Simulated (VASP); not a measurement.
Method: PBEsol GGA, VASP's PBE PAW potentials (set 64) (plane waves; VASP 6.6.1).

VASP input:

File POSCAR:
```
ZrSe2
1.0
  1.8705375913  -3.2398663681   0.0000000000
  1.8705375913   3.2398663681   0.0000000000
  0.0000000000   0.0000000000   6.1677955904
Zr Se
1 2
Cart
  0.0000000000   0.0000000000   0.0000000000
  1.8705375913   1.0799576159   1.5826848049
  1.8705375913  -1.0799576159   4.5851107855
```

**KPOINTS**
```
Automatic mesh
0
Gamma
7 7 4
0 0 0
```

### INCAR
```
ALGO = Normal
EDIFF = 1E-7
EDIFFG = -0.01
ENCUT = 520
GGA = PS
IBRION = 2
ISIF = 4
ISMEAR = 0
LASPH = T
LCHARG = F
LMAXMIX = 4
LREAL = F
LWAVE = F
NELM = 100
NSW = 30
PREC = Accurate
SIGMA = 0.05
SYSTEM = ZrSe2
```

POTCAR, in this order: Zr_sv Se (PBE.64 set). Program: vasp_std.

The resulting files:

**OSZICAR**
```
       N       E                     dE             d eps       ncg     rms          rms(c)
DAV:   1     0.167908744739E+03    0.16791E+03   -0.11781E+04   896   0.136E+03
DAV:   2    -0.127763933093E+02   -0.18069E+03   -0.17882E+03  1192   0.305E+02
DAV:   3    -0.220938146247E+02   -0.93174E+01   -0.93039E+01  1552   0.647E+01
DAV:   4    -0.223527598645E+02   -0.25895E+00   -0.25891E+00  1200   0.900E+00
DAV:   5    -0.223574420988E+02   -0.46822E-02   -0.46821E-02  1408   0.101E+00    0.145E+01
DAV:   6    -0.208935423822E+02    0.14639E+01   -0.69238E+00  1088   0.140E+01    0.603E+00
DAV:   7    -0.208105142866E+02    0.83028E-01   -0.49310E-01  1128   0.420E+00    0.266E+00
DAV:   8    -0.208037523393E+02    0.67619E-02   -0.92161E-02  1280   0.189E+00    0.514E-01
DAV:   9    -0.208037974559E+02   -0.45117E-04   -0.97664E-03  1128   0.788E-01    0.212E-01
DAV:  10    -0.208039208824E+02   -0.12343E-03   -0.81903E-04  1424   0.238E-01    0.795E-02
DAV:  11    -0.208038994458E+02    0.21437E-04   -0.39291E-05  1048   0.477E-02    0.220E-02
DAV:  12    -0.208039046157E+02   -0.51699E-05   -0.22233E-05  1184   0.318E-02    0.656E-03
DAV:  13    -0.208039048170E+02   -0.20127E-06   -0.60675E-07  1200   0.485E-03    0.258E-03
DAV:  14    -0.208039049634E+02   -0.14642E-06   -0.44729E-07  1168   0.439E-03    0.485E-04
DAV:  15    -0.208039049622E+02    0.11655E-08   -0.35701E-08   736   0.116E-03
   1 F= -.20803905E+02 E0= -.20803895E+02  d E =-.208039E+02
       N       E                     dE             d eps       ncg     rms          rms(c)
DAV:   1    -0.208039376176E+02   -0.32654E-04   -0.15956E-03   896   0.304E-01    0.243E-02
DAV:   2    -0.208039309015E+02    0.67161E-05   -0.87132E-05  1112   0.539E-02    0.116E-02
DAV:   3    -0.208039289485E+02    0.19531E-05   -0.59901E-06  1216   0.161E-02    0.709E-03
DAV:   4    -0.208039281263E+02    0.82220E-06   -0.14052E-06  1224   0.858E-03    0.236E-03
DAV:   5    -0.208039280608E+02    0.65497E-07   -0.80789E-08   664   0.211E-03
   2 F= -.20803928E+02 E0= -.20803916E+02  d E =-.230985E-04
```

File OUTCAR:
```
------------------------ aborting loop because EDIFF is reached ----------------------------------------
  FORCE on cell =-STRESS in cart. coord.  units (eV):
  Direction    XX          YY          ZZ          XY          YZ          ZX
  --------------------------------------------------------------------------------------
  Total       -0.0625902     -0.0625902     -0.0600756      0.0000000     -0.0000000      0.0000000
  in kB       -1.3414159     -1.3414160     -1.2875226      0.0000000     -0.0000000      0.0000000
  external PRESSURE =      -1.3234515 kB  Pullay stress =       0.0000000 kB
  volume of cell :       74.76
      direct lattice vectors                 reciprocal lattice vectors
     1.870262934 -3.239390647 -0.000000000     0.267342089 -0.154350017 -0.000000000
     1.870262934  3.239390647  0.000000000     0.267342089  0.154350017 -0.000000000
     0.000000000 -0.000000000  6.169607268     0.000000000 -0.000000000  0.162084871
  FREE ENERGIE OF THE ION-ELECTRON SYSTEM (eV)
  ---------------------------------------------------
  free  energy   TOTEN  =       -20.8039280608 eV

  energy  without entropy=      -20.8039042377  energy(sigma->0) =      -20.80391615

 reached required accuracy - stopping structural energy minimisation
```
(Selected blocks of OUTCAR.)

**CONTCAR**
```
ZrSe2
   1.00000000000000
     1.8702629337721284   -3.2393906468890656   -0.0000000000000000
     1.8702629337721284    3.2393906468890656    0.0000000000000000
     0.0000000000000000   -0.0000000000000000    6.1696072678208074
  Zr              Se
     1     2
Direct
     0.0000000000000000    0.0000000000000000    0.0000000000000000
     0.3333330000000032    0.6666669999999968    0.2567366588408266
     0.6666669999999968    0.3333330000000032    0.7432633411591735
```

Without a dispersion term in the relaxation, distances and binding between the weakly bound layers, chains or molecules are unreliable, and so is what depends on them.

The compound is ZrSe2 in the 1T layered structure. This run relaxes it. Symmetry was kept, so distortions that lower it aren't found.
